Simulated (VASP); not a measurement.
Cd$_{4}$TeSe$_{3}$ (space group Pmm2): the formation energy from VASP (plane waves, PAW) at several levels of theory. The references are the elements' solids at the same level; no temperature or zero-point terms are added.   The cell is an ordered zinc-blende-type model of a CdSe–CdTe alloy. The Se and Te references are chain crystals relaxed without a dispersion term, so the binding between their chains is unreliable, which carries over to the formation energy. Spin-orbit coupling is left out; of the elements here it is strongest in the valence shell of Te.

```csv
level,formation energy (eV/atom)
PBEsol,-0.508
r2SCAN,-0.698
```

The cell of the PBEsol run:

```yaml
crystal:
  lattice:
    - [4.38013, 0.00000, 0.00000]
    - [0.00000, 8.75622, 0.00000]
    - [0.00000, 0.00000, 6.15345]
  atoms:
    - { symbol: Cd, position: [0.00000, 0.23781, 0.00895] }
    - { symbol: Cd, position: [0.00000, 0.76219, 0.00895] }
    - { symbol: Cd, position: [0.50000, 0.00000, 0.50732] }
    - { symbol: Cd, position: [0.50000, 0.50000, 0.47443] }
    - { symbol: Te, position: [0.00000, 0.50000, 0.75205] }
    - { symbol: Se, position: [0.50000, 0.24254, 0.25024] }
    - { symbol: Se, position: [0.50000, 0.75746, 0.25024] }
    - { symbol: Se, position: [0.00000, 0.00000, 0.74784] }
```

Only levels that ran to the end are used. Left out are those held back, those with too coarse a band path, GW runs whose mesh misses a band edge, hybrids' fits of cells that aren't cubic and levels without matching references; a question may draw on a part of the rest.
